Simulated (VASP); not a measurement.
OSZICAR of a VASP run on PtAl₂ (space group Fm-3m):

**OSZICAR**
```
       N       E                     dE             d eps       ncg     rms          rms(c)
DAV:   1     0.247514832691E+02    0.24751E+02   -0.50155E+03  2308   0.708E+02
DAV:   2    -0.158335212371E+02   -0.40585E+02   -0.37396E+02  2348   0.145E+02
DAV:   3    -0.167401855583E+02   -0.90666E+00   -0.90040E+00  2604   0.204E+01
DAV:   4    -0.167465687522E+02   -0.63832E-02   -0.63814E-02  2336   0.204E+00
DAV:   5    -0.167466607614E+02   -0.92009E-04   -0.92004E-04  2584   0.250E-01    0.948E+00
DAV:   6    -0.162556743718E+02    0.49099E+00   -0.24711E+00  2328   0.156E+01    0.249E+00
DAV:   7    -0.161792083774E+02    0.76466E-01   -0.16827E-01  2208   0.414E+00    0.183E+00
DAV:   8    -0.161486748107E+02    0.30534E-01   -0.26532E-02  2344   0.166E+00    0.250E-01
DAV:   9    -0.161487261015E+02   -0.51291E-04   -0.15637E-03  2428   0.388E-01    0.166E-01
DAV:  10    -0.161488561659E+02   -0.13006E-03   -0.28946E-04  2220   0.141E-01    0.158E-02
DAV:  11    -0.161488536017E+02    0.25642E-05   -0.12874E-05  2456   0.379E-02    0.695E-03
DAV:  12    -0.161488550005E+02   -0.13988E-05   -0.42434E-06  2192   0.159E-02    0.223E-03
DAV:  13    -0.161488549811E+02    0.19332E-07   -0.47538E-07  2464   0.711E-03    0.553E-04
DAV:  14    -0.161488549988E+02   -0.17630E-07   -0.18735E-08  2152   0.106E-03    0.175E-04
DAV:  15    -0.161488550042E+02   -0.53903E-08   -0.56849E-10  1324   0.222E-04
   1 F= -.16148855E+02 E0= -.16130566E+02  d E =-.365787E-01
 Linear response reoptimize wavefunctions
DAV:   1    -0.161488550051E+02   -0.93837E-09   -0.58389E-11  1588   0.614E-05
DAV:   2    -0.161488550051E+02    0.77307E-11   -0.10425E-11  1260   0.242E-05
 Linear response DOF=           2
 Linear response progress:
  Degree of freedom:   1/  2
       N       E                     dE             d eps       ncg     rms          rms(c)
RMM:   1    -0.671173111308E-02   -0.67117E-02    0.16493E-02 20211   0.726E-01
RMM:   2    -0.701986141509E-02   -0.30813E-03   -0.29289E-04 13095   0.126E-01    0.799E-02
RMM:   3    -0.701570375693E-02    0.41577E-05   -0.16528E-04 13350   0.762E-02    0.411E-02
RMM:   4    -0.710230773033E-02   -0.86604E-04   -0.73979E-05 13312   0.497E-02    0.103E-02
RMM:   5    -0.710874538547E-02   -0.64377E-05   -0.29243E-06 13604   0.126E-02    0.159E-03
RMM:   6    -0.710978077310E-02   -0.10354E-05   -0.19010E-07 13804   0.312E-03    0.449E-04
RMM:   7    -0.710787590236E-02    0.19049E-05   -0.24564E-08 13831   0.986E-04    0.136E-04
RMM:   8    -0.710791195301E-02   -0.36051E-07    0.12764E-10 14123   0.193E-04    0.352E-05
RMM:   9    -0.710791799476E-02   -0.60417E-08    0.44832E-10 14176   0.585E-05    0.940E-06
 Linear response progress:
  Degree of freedom:   2/  2
       N       E                     dE             d eps       ncg     rms          rms(c)
RMM:   1    -0.256060025451E+00   -0.25606E+00   -0.26071E-01  7879   0.400E+00
RMM:   2    -0.254552384037E+00    0.15076E-02   -0.44422E-03  7173   0.508E-01    0.156E-01
RMM:   3    -0.254644316356E+00   -0.91932E-04   -0.25270E-04  7789   0.130E-01    0.869E-02
RMM:   4    -0.255386576048E+00   -0.74226E-03   -0.49463E-04  7675   0.154E-01    0.141E-02
RMM:   5    -0.255184646648E+00    0.20193E-03   -0.57837E-05  7673   0.528E-02    0.886E-03
RMM:   6    -0.255289588396E+00   -0.10494E-03   -0.22296E-05  7595   0.322E-02    0.583E-03
RMM:   7    -0.255193029164E+00    0.96559E-04   -0.12343E-06  7776   0.875E-03    0.865E-04
RMM:   8    -0.255182419052E+00    0.10610E-04   -0.18324E-07  7966   0.284E-03    0.226E-04
RMM:   9    -0.255183657019E+00   -0.12380E-05   -0.95841E-09  8078   0.563E-04    0.784E-05
RMM:  10    -0.255184602116E+00   -0.94510E-06   -0.28300E-09  8165   0.183E-04    0.118E-05
RMM:  11    -0.255184276639E+00    0.32548E-06   -0.66877E-09  8258   0.436E-05    0.513E-06
RMM:  12    -0.255184288454E+00   -0.11815E-07   -0.12758E-09  8209   0.409E-05    0.324E-06
RMM:  13    -0.255184300507E+00   -0.12053E-07   -0.42584E-09  8098   0.280E-05    0.812E-07
RMM:  14    -0.255184288681E+00    0.11826E-07   -0.15541E-09  6770   0.224E-05    0.687E-08
 Linear response finished
```

**Question.** Which electronic solver shows in the log?

**Answer.** The ground state was solved by blocked Davidson (the DAV lines), as ALGO = Normal in the INCAR asks. The RMM lines belong to the linear response to atomic displacements (IBRION = 8) and don't mean that ALGO was Fast or VeryFast.

**Question.** Can the final energy be trusted as converged?

**Answer.** Its electronic steps converged, which says nothing about convergence with cutoff or k-mesh. The run had EDIFF = 1E-8, NELM = 100 (PBE GGA, plane waves, VASP's PBE PAW potentials (set 64)).

The structure is a typed PtAl2 crystal. The cell was not relaxed at this level. The run is one of a series of settings (EDIFF = 1E-8, IBRION = 8, LEPSILON = .FALSE., NSW = 1 against the base run), some of them coarse on purpose.
